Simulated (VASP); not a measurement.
# TeAs (Pm-3m) in VASP: a series of runs

Runs on TeAs. Level: PBE. Tasks: single point.

All numbers are computed with VASP 6.6.1; they aren't measurements. Logs are shortened: lines on timing, memory, paths and dates and some standing lists are left out, and cuts for length are marked.

## Step 1: The cell of the first run

Symmetry: Pm-3m, No. 221, cubic system. The conventional cell has a = 3.614 Å, b = 3.614 Å, c = 3.614 Å, α = 90.00°, β = 90.00°, γ = 90.00°. Within 4.1 Å of Te (site symmetry m-3m) lie 8 As at 3.13 Å and 6 Te at 3.61 Å. As (site symmetry m-3m) has 8 Te at 3.13 Å and 6 As at 3.61 Å within 4.1 Å.

## Step 2: Single point, PBE

Contents of INCAR:

```
PREC = Accurate
ENCUT = 500
EDIFF = 1E-6
ISMEAR = -1
SIGMA = 0.05
LREAL = F
LASPH = T
NELM = 120
ALGO = Normal
ISIF = 2
LWAVE = F
LCHARG = F
GGA = PE
NBANDS = 12
GGA_COMPAT = F
```

Contents of KPOINTS:

```
Automatic mesh
0
Gamma
  7 7 7
```

Contents of POSCAR:

```
TeAs
1.0
    3.6144403841      0.0000000000      0.0000000000
    0.0000000000      3.6144403841      0.0000000000
    0.0000000000      0.0000000000      3.6144403841
Te As
1 1
Direct
    0.0000000000      0.0000000000      0.0000000000
    0.5000000000      0.5000000000      0.5000000000
```

Potentials or basis: VASP PAW PBE potentials, release 64 (Te, As).

Command:

```bash
cat potpaw_PBE.64/Te/POTCAR potpaw_PBE.64/As/POTCAR > POTCAR
mpirun -np 1 vasp_std > vasp.out
```

OUTCAR:

```text
PREC = Accurate
   ENCUT = 500
   EDIFF = 1E-6
   ISMEAR = -1
   LREAL = F
   LASPH = T
   NELM = 120
   ISIF = 2
   GGA = PE

 ion  position               nearest neighbor table
   1  0.000  0.000  0.000-   2 3.13   2 3.13   2 3.13   2 3.13   2 3.13   2 3.13   2 3.13   2 3.13

   2  0.500  0.500  0.500-   1 3.13   1 3.13   1 3.13   1 3.13   1 3.13   1 3.13   1 3.13   1 3.13

  LATTYP: Found a simple cubic cell.
 ALAT       =     3.6144403841

  Lattice vectors:

 A1 = (   3.6144403841,   0.0000000000,   0.0000000000)
 A2 = (   0.0000000000,   3.6144403841,   0.0000000000)
 A3 = (   0.0000000000,   0.0000000000,   3.6144403841)

Analysis of symmetry for initial positions (statically):
=====================================================================
 Subroutine PRICEL returns:
 Original cell was already a primitive cell.

 Routine SETGRP: Setting up the symmetry group for a
 simple cubic supercell.

 Subroutine GETGRP returns: Found 48 space group operations
 (whereof 48 operations were pure point group operations)
 out of a pool of 48 trial point group operations.

The static configuration has the point symmetry O_h .

Analysis of symmetry for dynamics (positions and initial velocities):
=====================================================================
 Subroutine PRICEL returns:
 Original cell was already a primitive cell.

 Routine SETGRP: Setting up the symmetry group for a
 simple cubic supercell.

 Subroutine GETGRP returns: Found 48 space group operations
 (whereof 48 operations were pure point group operations)
 out of a pool of 48 trial point group operations.

The dynamic configuration has the point symmetry O_h .

 Subroutine INISYM returns: Found 48 space group operations
 (whereof 48 operations are pure point group operations),
 and found     1 'primitive' translations

----------------------------------------------------------------------------------------

                                     Primitive cell

  volume of cell :      47.2197

  direct lattice vectors                    reciprocal lattice vectors
     3.614440384  0.000000000  0.000000000     0.276668002  0.000000000  0.000000000
     0.000000000  3.614440384  0.000000000     0.000000000  0.276668002  0.000000000
     0.000000000  0.000000000  3.614440384     0.000000000  0.000000000  0.276668002

  length of vectors
     3.614440384  3.614440384  3.614440384     0.276668002  0.276668002  0.276668002

  position of ions in fractional coordinates (direct lattice)
     0.000000000  0.000000000  0.000000000
     0.500000000  0.500000000  0.500000000

  ion indices of the primitive-cell ions
   primitive index   ion index
                 1           1
                 2           2

----------------------------------------------------------------------------------------

 KPOINTS: Automatic mesh

Automatic generation of k-mesh.
 Grid dimensions read from file:
 generate k-points for:    7    7    7

 Generating k-lattice:

  Cartesian coordinates                     Fractional coordinates (reciprocal lattice)
     0.039524000  0.000000000  0.000000000     0.142857143  0.000000000  0.000000000
     0.000000000  0.039524000  0.000000000     0.000000000  0.142857143  0.000000000
     0.000000000  0.000000000  0.039524000     0.000000000  0.000000000  0.142857143

  Length of vectors
     0.039524000  0.039524000  0.039524000

  Shift w.r.t. Gamma in fractional coordinates (k-lattice)
     0.000000000  0.000000000  0.000000000

 Subroutine IBZKPT returns following result:
 ===========================================

 Found     20 irreducible k-points:

 Following reciprocal coordinates:
            Coordinates               Weight
  0.000000  0.000000  0.000000      1.000000
  0.142857  0.000000  0.000000      6.000000
  0.285714  0.000000  0.000000      6.000000
  0.428571  0.000000  0.000000      6.000000
  0.142857  0.142857  0.000000     12.000000
  0.285714  0.142857  0.000000     24.000000
[... 12 lines left out ...]
  0.428571  0.428571  0.285714     24.000000
  0.428571  0.428571  0.428571      8.000000
   k-points           NKPTS =     20   k-points in BZ     NKDIM =     20   number of bands    NBANDS=     12
   number of dos      NEDOS =    301   number of ions     NIONS =      2
   total plane-waves  NPLWV =  21952
   dimension x,y,z NGX =    28 NGY =   28 NGZ =   28
   dimension x,y,z NGXF=    56 NGYF=   56 NGZF=   56
   ions per type =               1   1
   NGX,Y,Z   is equivalent  to a cutoff of  12.88, 12.88, 12.88 a.u.
   NGXF,Y,Z  is equivalent  to a cutoff of  25.76, 25.76, 25.76 a.u.
 SYSTEM =  unknown system
   PREC   = accura    normal or accurate (medium, high low for compatibility)
   ISTART =      0    job   : 0-new  1-cont  2-samecut
   ICHARG =      2    charge: 1-file 2-atom 10-const
   ISPIN  =      1    spin polarized calculation?
   LNONCOLLINEAR =      F non collinear calculations
   LSORBIT =      F    spin-orbit coupling
   LASPH  =      T    aspherical Exc in radial PAW
   ENCUT  =  500.0 eV  36.75 Ry    6.06 a.u.   6.59  6.59  6.59*2*pi/ulx,y,z
   NELM   =    120;   NELMIN=  2; NELMDL= -5     # of ELM steps
   EDIFF  = 0.1E-05   stopping-criterion for ELM
   LREAL  =      F    real-space projection
   EDIFFG = 0.1E-04   stopping-criterion for IOM
   NSW    =      0    number of steps for IOM
   IBRION =     -1    ionic relax: 0-MD 1-quasi-New 2-CG
   NFREE  =      0    steps in history (QN), initial steepest desc. (CG)
   ISIF   =      2    stress and relaxation
   ISYM   =      2    0-nonsym 1-usesym 2-fastsym
   POTIM  = 0.5000    time-step for ionic-motion
   TEBEG  =    0.0;   TEEND  =   0.0 temperature during run
   PSTRESS=    0.0 pullay stress
   NELECT =      11.0000    total number of electrons
   NUPDOWN=      -1.0000    fix difference up-down
   EMIN   =  10.00;   EMAX   =-10.00  energy-range for DOS
   EFERMI =   0.00;   METHOD = LEGACY
   ISMEAR =    -1;   SIGMA  =   0.05  broadening in eV -4-tet -1-fermi 0-gaus
   EFERMI_NEDOS =   21; number of points for ismear=-14 and -15
   IALGO  =     38    algorithm
   IMIX   =      4    mixing-type and parameters
     AMIX     =   0.40;   BMIX     =  1.00
     AMIX_MAG =   1.60;   BMIX_MAG =  1.00
  volume/ion in A,a.u.               =      23.61       159.33
  Fermi-wavevector in a.u.,A,eV,Ry     =   1.007314  1.903547 13.805567  1.014681
  Thomas-Fermi vector in A             =   2.140111
   LORBIT       =      0    0 simple, 1 ext, 2 COOP (PROOUT), +10 PAW based schemes
   GGA     = PE    functional components
   LHFCALC =     F    Hartree Fock is set to
   AEXX    =    0.0000 exact exchange contribution
   IVDW    =     0    specifies the selected vdW correction
   LEPSILON=     F    determine dielectric tensor
   LRPA    =     F    only Hartree local field effects (RPA)
 non-spin polarized calculation
  energy-cutoff  :      500.00
  volume of cell :       47.22
 maximum number of plane-waves:      1217
 NGX is ok and might be reduce to    28
   NGX = 13   NGY = 13   NGZ = 13

 number of electron      10.9999998 magnetization

 Free energy of the ion-electron system (eV)
  ---------------------------------------------------
  ext. energy  EPLUGINS =         0.00000000
  ---------------------------------------------------
  free energy    TOTEN  =        -6.95712510 eV

  energy without entropy =       -6.93915644  energy(sigma->0) =       -6.94814077

 E-fermi :   7.3306     XC(G=0): -10.4046

 val. band max:        7.2963872076   @ k =   0.4286   0.4286   0.1429
 cond. band min:       7.3326559900   @ k =   0.2857   0.1429   0.0000
 fundamental gap:      0.0362687824
 Fermi energy:         7.3306455459

 k-point     1 :       0.0000    0.0000    0.0000
  band No.  band energies     occupation
      1      -7.0016      2.00000
      2      -0.3782      2.00000
      3       4.7604      2.00000
      4       4.7604      2.00000
      5       4.7604      2.00000
      6      10.6281      0.00000
      7      10.6281      0.00000
      8      11.6709      0.00000
      9      11.6709      0.00000
     10      11.6709      0.00000
     11      18.6416      0.00000
     12      18.6416      0.00000

 k-point     2 :       0.1429    0.0000    0.0000
  band No.  band energies     occupation
      1      -6.7862      2.00000
      2      -0.8754      2.00000
      3       4.5644      2.00000
      4       4.9860      2.00000
      5       4.9860      2.00000
      6      10.6792      0.00000
      7      10.8421      0.00000
      8      11.0943      0.00000
      9      11.0943      0.00000
     10      11.9565      0.00000
     11      18.3308      0.00000
     12      18.3380      0.00000

 k-point     3 :       0.2857    0.0000    0.0000
  band No.  band energies     occupation
      1      -6.1491      2.00000
      2      -2.1565      2.00000
      3       4.7051      2.00000
      4       5.6518      2.00000
      5       5.6518      2.00000
      6       8.8270      0.00000
      7       9.7180      0.00000
      8       9.7180      0.00000
      9      11.4841      0.00000
     10      14.9297      0.00000
     11      15.9899      0.00000
     12      18.5400      0.00000
[... 226 lines left out ...]
 k-point    19 :       0.4286    0.4286    0.2857
  band No.  band energies     occupation
      1      -3.1798      2.00000
      2      -2.5468      2.00000
      3       2.2528      2.00000
      4       2.5454      2.00000
      5       4.6052      2.00000
      6       5.6848      2.00000
      7       7.0176      1.99619
      8       7.8082      0.00014
      9      17.2672      0.00000
     10      18.6236      0.00000
     11      18.7405      0.00000
     12      19.6290      0.00000

 k-point    20 :       0.4286    0.4286    0.4286
  band No.  band energies     occupation
      1      -2.7492      2.00000
      2      -2.2816      2.00000
      3       3.0197      2.00000
      4       3.3786      2.00000
      5       3.3786      2.00000
      6       5.1009      2.00000
      7       5.1009      2.00000
      8       6.0917      2.00000
      9      19.5571      0.00000
     10      20.6941      0.00000
     11      20.6941      0.00000
     12      22.4873      0.00000

------------------------ aborting loop because EDIFF is reached ----------------------------------------

  FORCE on cell =-STRESS in cart. coord.  units (eV):
  Direction    XX          YY          ZZ          XY          YZ          ZX
  --------------------------------------------------------------------------------------
  -------------------------------------------------------------------------------------
  Total       -0.0289083     -0.0289083     -0.0289083      0.0000000     -0.0000000     -0.0000000
  in kB       -0.9808676     -0.9808676     -0.9808676      0.0000000     -0.0000000     -0.0000000
  external PRESSURE =      -0.9808676 kB  Pullay stress =       0.0000000 kB

 VOLUME and BASIS-vectors are now :
 -----------------------------------------------------------------------------
  energy-cutoff  :      500.00
  volume of cell :       47.22
      direct lattice vectors                 reciprocal lattice vectors
     3.614440384  0.000000000  0.000000000     0.276668002  0.000000000  0.000000000
     0.000000000  3.614440384  0.000000000     0.000000000  0.276668002  0.000000000
     0.000000000  0.000000000  3.614440384     0.000000000  0.000000000  0.276668002

 POSITION                                       TOTAL-FORCE (eV/Angst)
 -----------------------------------------------------------------------------------
      0.00000      0.00000      0.00000         0.000000      0.000000      0.000000
      1.80722      1.80722      1.80722         0.000000      0.000000      0.000000
 -----------------------------------------------------------------------------------
    total drift:                                0.000000      0.000000      0.000000

  FREE ENERGIE OF THE ION-ELECTRON SYSTEM (eV)
  ---------------------------------------------------
  free  energy   TOTEN  =        -6.9571251027 eV

  energy  without entropy=       -6.9391564373  energy(sigma->0) =       -6.94814077
```

Run time: 13 s. Hardware: 1 thread of Intel Xeon 8259CL, shared host; peak memory 0.16 GiB.

What came out:

| Quantity | Value |
| --- | --- |
| Free energy | -6.9571 eV |
| Pressure | -0.1 GPa |

Caveat: spin-orbit coupling is left out, which moves the levels of the heavy elements.

(Part 1 of 2 ends here.)
